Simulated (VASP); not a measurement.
```
Al2Pt
1.0
    0.00000     2.97140     2.97140
    2.97140     0.00000     2.97140
    2.97140     2.97140     0.00000
Al Pt
2 1
Direct
  0.25000   0.25000   0.25000
  0.77524   0.72476   0.72476
  0.00000   0.00000   0.00000
```

These are PBE GGA, VASP's PBE PAW potentials (set 64) (plane waves; VASP) values and carry that method's errors. Settings: 480 eV cut-off, 8×8×8 Γ-centred mesh, first-order Methfessel-Paxton smearing of 0.10 eV, potentials Al Pt.

Question: Which forces act on the atoms, in eV/Å?

Answer: 
```json
[
 {"atom": "Al1", "Fx": "-0.292", "Fy": "0.000", "Fz": "0.000"},
 {"atom": "Al2", "Fx": "0.903", "Fy": "0.000", "Fz": "0.000"},
 {"atom": "Pt3", "Fx": "-0.611", "Fy": "0.000", "Fz": "0.000"}
]
```

Question: Give the stress tensor in GPa (positive for a compressed cell).

Answer: 
```
 1.05   0.00   0.00
 0.00   0.69  -3.68
 0.00  -3.68   0.69
```
The pressure is its mean diagonal, 0.81 GPa.

The compound is PtAl2 in the fluorite structure. This cell was strained or had an atom moved on purpose.
